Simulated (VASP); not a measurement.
A convergence study with VASP on SrCl₂ (fluorite): one setting is varied, all else stays as given below, so the limit is that of these other settings. The cell's lengths are 1 % over those of the tabulated start and one atom is moved, so it is off equilibrium.

```xyz
3
Lattice="0.0000 3.5249 3.5249 3.5249 0.0000 3.5249 3.5249 3.5249 0.0000" Properties=species:S:1:pos:R:3 pbc="T T T"
Sr     0.0000     0.0000     0.0000
Cl     1.7625     1.7625     1.7625
Cl     5.3480     5.2873     5.2874
```

All values below come from PBE GGA, VASP's PBE PAW potentials (set 64) (plane waves; VASP). The tightest run used: 1000 eV cut-off, 6×6×6 Γ-centred mesh, Gaussian smearing of 0.050 eV, potentials Sr_sv Cl.

Gaps are read on the run's mesh, which can miss a band edge.

```
setting      E (eV/atom)  pressure (GPa)  largest force (eV/Å)  gap on the mesh (eV)  plane waves
-----------  -----------  --------------  --------------------  --------------------  -----------
ENCUT = 150      -4.3853          -28.65                 0.166                 5.139          375
ENCUT = 200      -4.2575           -7.73                 0.148                 5.185          588
ENCUT = 250      -4.2600           -1.95                 0.152                 5.201          797
```

Q: These are the cheaper rows. Estimate the results at ENCUT = 1000, and how far the last row shown lies from them.

A: 
```json
[
 {"quantity": "E (eV/atom)", "tightest run": "-4.2623", "last row shown is off by": "0.0023"},
 {"quantity": "pressure (GPa)", "tightest run": "0.02", "last row shown is off by": "-1.97"},
 {"quantity": "largest force (eV/Å)", "tightest run": "0.150", "last row shown is off by": "0.002"},
 {"quantity": "gap on the mesh (eV)", "tightest run": "5.213", "last row shown is off by": "-0.012"}
]
```

Left out are rungs that failed or repeat a setting and relaxations that didn't move; long series are thinned to 24 rows.

The compound is SrCl2 in the fluorite structure. The cell was not relaxed at this level, it is distorted from the ideal structure.
